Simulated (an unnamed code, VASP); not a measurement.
**MgBr2 (1T-MgBr2 bilayer, AA) in two plane-wave programs**

Aim: how closely do two programs agree when they are given the same cell, functional and k mesh? Of the first pair: The structure shown is the start of the unnamed-code relaxation below; VASP solves that cell, so the two are compared at the walk's first step.

Program: the unnamed code. Level of theory: plane waves, with VASP 6.6.1 beside it; PBE with D3(BJ). Results are calculated unless marked as measured.

**1. Set-up**

The cell holds 6 atoms: 4 Br and 2 Mg. Cell: a = 3.880 Å, b = 3.880 Å, c = 47.352 Å, α = 90.0°, β = 90.0°, γ = 120.0°. Vacuum lies along c.

Structure file:

```cif
data_structure
_symmetry_space_group_name_H-M 'P 1'
_symmetry_Int_Tables_number 1
_cell_length_a 3.8800
_cell_length_b 3.8800
_cell_length_c 47.3524
_cell_angle_alpha 90.000
_cell_angle_beta 90.000
_cell_angle_gamma 120.000
_cell_volume 617.36
loop_
_atom_site_label
_atom_site_type_symbol
_atom_site_fract_x
_atom_site_fract_y
_atom_site_fract_z
_atom_site_occupancy
Br1 Br 0.66667 0.33333 0.41392 1
Br2 Br 0.33333 0.66667 0.46621 1
Br3 Br 0.66667 0.33333 0.53379 1
Br4 Br 0.33333 0.66667 0.58608 1
Mg5 Mg 0.00000 0.00000 0.44006 1
Mg6 Mg 0.00000 0.00000 0.55994 1
```

**2. The unnamed code: relaxation, PBE with D3(BJ)**

The unnamed code runs on its default PAW (the set named soft_2) files.

The two programs are compared at the cell with which this relaxation starts, whose forces are those of its first step.

input.yaml reads:

```yaml
crystal:
  lattice:
    - [3.88, 0.0, 0.0]
    - [-1.94, 3.3601785667, 0.0]
    - [0.0, 0.0, 47.3524247274]
  atoms:
    - { symbol: Br, position: [0.6666666667, 0.3333333333, 0.4139175578] }
    - { symbol: Mg, position: [0.0, 0.0, 0.4400641847] }
    - { symbol: Br, position: [0.3333333333, 0.6666666667, 0.4662108116] }
    - { symbol: Br, position: [0.6666666667, 0.3333333333, 0.5337891884] }
    - { symbol: Mg, position: [0.0, 0.0, 0.5599358153] }
    - { symbol: Br, position: [0.3333333333, 0.6666666667, 0.5860824422] }
  periodic: [true, true, false]
kpoints:
  mp_grid: { grid: [12, 12, 1] }
hamiltonian:
  xc: pbe
  dispersion: d3bj
scf:
  occupations: { method: fermi_dirac, width: 0.05 }
  convergence: { dr2_threshold: 1.0e-09 }
relax:
  f_tol: 0.004
  max_steps: 90
  cell: {}
output:
  write_potential: true
  write_density: true
  volumetric_format: npy
```

Launch:

```
> dft run input.yaml --threads 4 --pin off --max-ram 8192MiB --backend cpu --events-out ev --progress --plain --runs-dir out
```

Numbers of over 12 decimals in the logs are rounded to 6 here.

Output:

```text
Warning: relax.cell: scf.convergence.dr2_threshold = 1e-9 eV is looser than the 1.82088266417e-10 eV advised for a relaxation that steers and ends on the stress (1e-10 eV for each atom of the cell: 6, times the square of relax.cell.stress_2d_tol = 0.05 N/m over 18.2 Å (the atoms' height at the walk's start and 5 Å past either face), 2.754e-2 GPa, over a crystal's default 0.05). What an SCF threshold leaves in a stress goes as its square root, and in the free energy as the threshold itself, and one threshold admits the most on a small cell: [figures from the program's tests cut] Set scf.convergence.dr2_threshold to 1.82088266417e-10 eV or tighter. [rest of the remark cut]
Engine: dft, x86_64-unknown-linux-gnu
Pseudopotentials: kind: paw
Pseudopotential: Br, paw, valence charge 7, recommended cutoff 420 eV (normal), Br.paw
Pseudopotential: Mg, paw, valence charge 10, recommended cutoff 420 eV (normal), Mg.paw
Functional definition: PBE
  parameter kappa = 0.804
  parameter beta = 0.066725
  exchange = pbe_x(kappa = kappa, mu = beta*pi^2/3)
  correlation = pbe_c(beta = beta)
Crystal: 6 atoms, lattice volume = 617.357 Å³
Basis set: ecut = 420 eV, 12171 PW (Γ), exchange–correlation on 54×54×640 points (8 copies of the dense FFT grid, shifted against one another)
Bands: 30, of which v1, the nominal top of the filled ones, is band 24 counted from 1 (23 counted from 0)
Symmetry: 12 space group operations
Space group: P-3m1 (ITA 164), of the structure as read, at distance tolerance 8.5e-5 Å
k-points: 19 of 144
Non-local potential: Br, projectors of the file, l = 0: 2, l = 1: 2, l = 2: 2
Non-local potential: Mg, projectors of the file, l = 0: 3, l = 1: 2, l = 2: 1
PAW form: soft (Blöchl's): semilocal exchange-correlation on the pseudo side does not see the compensation charge
PAW one-centre angular grid: Br, 110 points (default); XC on 64 Gauss nodes
PAW one-centre angular grid: Mg, 110 points (default); XC on 64 Gauss nodes
Initial density: superposition of atomic densities (neutral atoms: chi_scale 0, normalization atom), corrected by the library's trained network
Initial wavefunctions: pseudopotential atomic-orbital guess
Functional: x = pbe(κ = 0.804, μ = 0.219515), c = pbe(β = 0.066725)
SCF iter   1: F=—  HF=-14989.804350 eV  |F-HF|=—  |Δ(HF+E_count)|=         —  Δρ=2.76e-4  dr2=5.61e-4  ethr=1.77e-3  ⟨swp⟩=18.9  Hψ=5090  notcnv=0
preconditioner: auto → Resta (q_TF=auto, 1.782 Å⁻¹)  ε∞=1.5  [insulator: Δε(μ)=4.600 eV  Ē_g=11.747 eV  σ=0.050 eV  W_gap=1.00  n_scr=26 (ndim 8)  ℏωp=8.5 eV  f_vac=0.747  D(μ)=0.00/eV (n_scr^D=0)  ε∞_Penn≈1.5  vacuum switching on, ρ_ref=1.0e-2 e/Å³]
SCF iter   2: F=—  HF=-14989.806560 eV  |F-HF|=—  |Δ(HF+E_count)|=   2.21e-3  Δρ=1.56e-4  dr2=1.56e-4  ethr=1.17e-6  ⟨swp⟩=4.6  Hψ=1945  notcnv=0  defer=30
SCF iter   3: F=—  HF=-14989.806779 eV  |F-HF|=—  |Δ(HF+E_count)|=   2.19e-4  Δρ=4.65e-5  dr2=2.98e-5  ethr=3.26e-7  ⟨swp⟩=3.2  Hψ=1212  notcnv=0  defer=30
SCF iter   4: F=—  HF=-14989.806840 eV  |F-HF|=—  |Δ(HF+E_count)|=   6.09e-5  Δρ=2.01e-5  dr2=3.21e-6  ethr=6.21e-8  ⟨swp⟩=2.5  Hψ=817  notcnv=0  defer=30
SCF iter   5: F=—  HF=-14989.806907 eV  |F-HF|=—  |Δ(HF+E_count)|=   6.75e-5  Δρ=7.58e-6  dr2=5.63e-7  ethr=6.69e-9  ⟨swp⟩=3.4  Hψ=1068  notcnv=0  defer=30
SCF iter   6: F=—  HF=-14989.806908 eV  |F-HF|=—  |Δ(HF+E_count)|=   6.69e-7  Δρ=2.85e-6  dr2=6.98e-8  ethr=1.17e-9  ⟨swp⟩=2.8  Hψ=1028  notcnv=0  defer=30
SCF iter   7: F=—  HF=-14989.806908 eV  |F-HF|=—  |Δ(HF+E_count)|=   7.08e-8  Δρ=7.10e-7  dr2=2.92e-9  ethr=1.45e-10  ⟨swp⟩=2.5  Hψ=869  notcnv=0  defer=30
SCF iter   8: F=-14989.806908 eV  HF=-14989.806908 eV  |F-HF|=5.69e-10  |Δ(HF+E_count)|=   6.46e-9  Δρ=1.10e-7  dr2=7.78e-11  ethr=2.08e-12  ⟨swp⟩=11.8  Hψ=4459  notcnv=0
SCF 1 converged in 8 iterations: F = -14989.806908 eV  dr2 = 7.78e-11
  greatest PAW one-centre occupation: 1.000 electrons in one spin orbital (limit 2), on the Mg atom at site 4 (counted from 0), in its partial waves of l = 0
relax step   1: F+E_penalty+E_count = -14989.80690823 eV  Δ(F+E_penalty+E_count) = +0.000e0 eV  max|allowed force component| = 1.806e0 eV/Å  Δτ_max = 0.0000 Å  P = +6.477 N/m  Ω = 617.357 Å³  fix = [c, alpha, beta]  reactions: c +0.000 N/m  (8 SCF iters, accepted)
[...]
relax step   6: F+E_penalty+E_count = -14990.68604057 eV  Δ(F+E_penalty+E_count) = -6.725e-4 eV  max|allowed force component| = 9.832e-3 eV/Å  Δτ_max = 0.0179 Å  P = +0.004 N/m  Ω = 599.347 Å³  energy of the carried Pulay correction = +3.216e-4 eV  fix = [c, alpha, beta]  reactions: c +0.000 N/m  (7 SCF iters, accepted)
[...]
relax step   7: F+E_penalty+E_count = -14990.68613125 eV  Δ(F+E_penalty+E_count) = -9.069e-5 eV  max|allowed force component| = 1.226e-3 eV/Å  Δτ_max = 0.0095 Å  P = -0.006 N/m  Ω = 599.010 Å³  energy of the carried Pulay correction = +3.277e-4 eV  fix = [c, alpha, beta]  reactions: c -0.000 N/m  (7 SCF iters, accepted)
[...]
relax step   8: F+E_penalty+E_count = -14990.68580367 eV  Δ(F+E_penalty+E_count) = +3.276e-4 eV  max|allowed force component| = 1.171e-3 eV/Å  Δτ_max = 0.0000 Å  P = -0.005 N/m  Ω = 599.010 Å³  fix = [c, alpha, beta]  reactions: c -0.000 N/m  stress off target by 5.04e-3 N/m on what of the cell is left free  SCF on the basis re-selected at this cell (its energy is not comparable with the rows above)  (5 SCF iters)
basis re-selected at this cell: Δ(F+E_penalty+E_count) = +3.276e-4 eV, ΔP = +0.001 N/m vs the last step (what re-selecting the basis moved, of the pressure what is left beyond the Pulay correction that the steps carried, after the strain that the cell walked since its last selection, with what the two solves' SCF thresholds leave and, on support functions, any second-order correction that the steps lacked; it is no m [...]
SCF converged after 5 iterations
Free energy (F): -14990.685804 eV
Harris-Foulkes:  -14990.685804 eV  (|F-HF|=5.09e-11)
Internal energy: -14990.685804 eV  (E = F + TS)
E sigma→0 (E₀):  -14990.685804 eV
Fermi energy:    -4.916775 eV
--- Per-component energies (eV) ---
  E_band       = -1279.149639
  E_kinetic    = 688.356389
  E_local      = -135380.296275  (includes V_loc(G=0)·N_el)
  E_nonlocal   = 472.275822
  E_hartree    = 66768.199687
  E_xc         = -1117.794270
  E_vxc        = -491.434915  (∫ρ·V_xc dr)
  E_paw        = -9572.399028  (= ΣΔE_a)
  E_vpaw       = -104.448390  (= ΣTr[D̂ρ^β])
  E_aug_tail   = -0.000014  (compensation charges beyond the density's cutoff)
  E_ewald      = 63152.334986
  E_disp       = -1.363102  (pairwise vdW)
  E_smearing   = -0.000000  (= −TS)
  E_closure    = -0.000000  (closes the sum)
  Σ components = -14990.685804   (vs F -14990.685804, Δ=0.00e0)
--- Forces (eV/Å), atoms counted from 1 ---
  atom   1  Br     0.00000000     0.00000000    -0.00000935
  atom   2  Mg    -0.00000000     0.00000000    -0.00088953
  atom   3  Br    -0.00000000    -0.00000000    -0.00117134
  atom   4  Br     0.00000000     0.00000000     0.00117134
  atom   5  Mg     0.00000000    -0.00000000     0.00088953
  atom   6  Br    -0.00000000    -0.00000000     0.00000935
  max |Σ_I F_I| component: 1.85e-17 eV/Å
--- 2D stress c σ (N/m, compression-positive) ---
       -0.005035       0.000000      -0.000000
        0.000000      -0.005035      -0.000000
       -0.000000      -0.000000      -0.000000
  P = ½ c Tr σ = -0.0050 N/m
--- Band table (eV; the first three rows and the last of 19) ---
  k-point 0: bands = [... 20 lower, -7.3638, -7.3638, -7.3250, -7.3250, -2.6409, -2.0883, -1.2479 (-1.2479°), -1.2116 (-1.2116°), ... 2 higher]
  k-point 1: bands = [... 20 lower, -7.5533, -7.4216, -7.3893, -7.3429, -2.3431, -1.8523 (-1.8523°), -0.9622 (-0.9622°), -0.9194 (-0.9194°), ... 2 higher]
  k-point 2: bands = [... 20 lower, -7.8252, -7.4691, -7.4648, -7.4069, -1.7009, -1.3878 (-1.3878°), -0.4628 (-0.4628°), -0.3919 (-0.3919°), ... 2 higher]
  k-point 18: bands = [... 20 lower, -8.1548, -8.1548, -7.8624, -7.8624, -1.1700, -0.7581, 0.4775, 0.4775, ... 2 higher]
  ° read free of the cell's end (the report's vacuum.weakly_bound_levels)
--- Relaxed structure (7 steps of the walk, 7 accepted, 1 SCFs on fresh bases) ---
  F+E_penalty+E_count = -14990.68580367 eV   max|allowed force component| = 1.171e-3 eV/Å   (the final SCF, on the basis selected at the relaxed cell)
  cell:  # Å, volume = 599.0099 Å³
    - [3.821911, 0.0, 0]
    - [-1.910956, 3.309872, 0]
    - [0, 0, 47.3524247274]
  atoms:
    - { symbol: Br, position: [0.666667, 0.333333, 0.401557] }
    - { symbol: Mg, position: [-1.0138315623241666e-17, 0, 0.433584] }
    - { symbol: Br, position: [0.333333, 0.666667, 0.465514] }
    - { symbol: Br, position: [0.666667, 0.333333, 0.534486] }
    - { symbol: Mg, position: [1.0138315623241663e-17, 0, 0.566416] }
    - { symbol: Br, position: [0.333333, 0.666667, 0.598443] }
```

It took 1.9 min on 4 threads of Intel Xeon at 2.50GHz (Skylake/Cascade Lake), shared host; peak memory 1.1 GiB.

Reading the cycles: dr2 is the Hartree energy of the density residual (eV), the measure of convergence; HF is the Harris–Foulkes estimate of the energy, which meets the free energy F at convergence.

**3. VASP: single point, PBE with D3(BJ), start cell, pair 1**

The same cell, functional, mesh and smearing now go to VASP, with its own data sets.

Lines of VASP's logs that name or quote its potential files are left out.

INCAR reads:

```
SYSTEM = MgBr2
PREC = Accurate
ENCUT = 520
EDIFF = 1E-06
NELM = 120
ISMEAR = -1
SIGMA = 0.05
LREAL = .FALSE.
ALGO = Normal
GGA = PE
IVDW = 12
NBANDS = 22
LORBIT = 11
LWAVE = .FALSE.
LCHARG = .FALSE.
ISIF = 2
LDIPOL = .TRUE.
IDIPOL = 3
DIPOL = 0.5 0.5 0.5
LVHAR = .TRUE.
LASPH = .TRUE.
GGA_COMPAT = .FALSE.
EFERMI = MIDGAP
NELMDL = -8
KPAR = 2
```

POSCAR reads:

```
MgBr2
1.0
    3.8800000000      0.0000000000      0.0000000000
   -1.9400000000      3.3601790000      0.0000000000
    0.0000000000      0.0000000000     47.3524250000
Br Mg
4 2
Direct
    0.6666666667      0.3333333333      0.4139175554
    0.3333333333      0.6666666667      0.4662108118
    0.6666666667      0.3333333333      0.5337891882
    0.3333333333      0.6666666667      0.5860824446
    0.0000000000      0.0000000000      0.4400641783
    0.0000000000      0.0000000000      0.5599358217
```

KPOINTS reads:

```
Automatic mesh
0
Gamma
12 12 1
0 0 0
```

The projector-augmented-wave data sets are Br and Mg (PBE family, release 64).

Launch:

```
> mpirun -np 2 vasp_std
```

Output:

```text
[banner, memory and clock lines left out]
running    2 mpi-ranks, on    1 nodes
 distrk:  each k-point on    1 cores,    2 groups
 distr:  one band on    1 cores,    1 groups

 POSCAR found type information on POSCAR BrMg
 POSCAR found :  2 types and       6 ions
 LDA part: xc-table for (Slater+PW92), standard interpolation
 POSCAR, INCAR and KPOINTS ok, starting setup
 FFT: planning ... GRIDC
 FFT: planning ... GRID_SOFT
 FFT: planning ... GRID
 WAVECAR not read
 entering main loop
       N       E                     dE             d eps       ncg     rms          rms(c)
DAV:   1     0.299149649773E+03    0.29915E+03   -0.92275E+03   844   0.987E+02
DAV:   2     0.413939578238E+02   -0.25776E+03   -0.24444E+03  1388   0.173E+02
DAV:   3    -0.159771882155E+02   -0.57371E+02   -0.57125E+02  1060   0.979E+01
DAV:   4    -0.180470406914E+02   -0.20699E+01   -0.20666E+01  1034   0.246E+01
DAV:   5    -0.180831912603E+02   -0.36151E-01   -0.36147E-01  1104   0.302E+00
DAV:   6    -0.180838397571E+02   -0.64850E-03   -0.64844E-03  1040   0.455E-01
DAV:   7    -0.180838612695E+02   -0.21512E-04   -0.21512E-04  1128   0.738E-02
DAV:   8    -0.180838619123E+02   -0.64271E-06   -0.64214E-06   952   0.130E-02    0.626E+00
DAV:   9    -0.176981869914E+02    0.38567E+00   -0.61654E-01   998   0.342E+00    0.383E+00
DAV:  10    -0.176470252807E+02    0.51162E-01   -0.49077E-01  1040   0.321E+00    0.103E+00
DAV:  11    -0.176442963693E+02    0.27289E-02   -0.30588E-02   992   0.838E-01    0.138E-01
DAV:  12    -0.176443493783E+02   -0.53009E-04   -0.67484E-04  1052   0.136E-01    0.879E-02
DAV:  13    -0.176445404746E+02   -0.19110E-03   -0.21767E-04   974   0.914E-02    0.340E-02
DAV:  14    -0.176445551291E+02   -0.14654E-04   -0.49277E-05  1034   0.352E-02    0.194E-02
DAV:  15    -0.176445569133E+02   -0.17842E-05   -0.13981E-06   766   0.672E-03    0.136E-02
DAV:  16    -0.176445852437E+02   -0.28330E-04   -0.42344E-06   944   0.106E-02    0.595E-03
DAV:  17    -0.176446037079E+02   -0.18464E-04   -0.88146E-07   692   0.531E-03    0.290E-03
DAV:  18    -0.176446333111E+02   -0.29603E-04   -0.13354E-06   722   0.408E-03    0.167E-03
DAV:  19    -0.176446452739E+02   -0.11963E-04   -0.28446E-07   702   0.176E-03    0.128E-03
DAV:  20    -0.176446559549E+02   -0.10681E-04   -0.34570E-07   684   0.182E-03    0.576E-04
DAV:  21    -0.176446576470E+02   -0.16921E-05   -0.79074E-08   724   0.877E-04    0.355E-04
DAV:  22    -0.176446588382E+02   -0.11912E-05   -0.91875E-09   706   0.500E-04    0.184E-04
DAV:  23    -0.176446605242E+02   -0.16859E-05   -0.91627E-09   664   0.506E-04    0.135E-04
DAV:  24    -0.176446609853E+02   -0.46114E-06    0.54329E-09   706   0.249E-04
   1 F= -.19073100E+02 E0= -.19073100E+02  d E =-.350663E-21
```

(Part 1 of 2 ends here.)

[Lines on the potential files, build, host, timing and source positions are cut from VASP's logs without a mark.]

[Logs are printed without paths, hosts, clocks, repeated set-up lines and the standing remarks that a program may print on its own settings, such as how far it seeks lower states.]

[Hosts, paths, dates, database ids (printed as entryN), source tags and the programs' standing remarks are cut or masked in the printed files.]

[VASP runs that did not converge can be left out without a line of their own.]
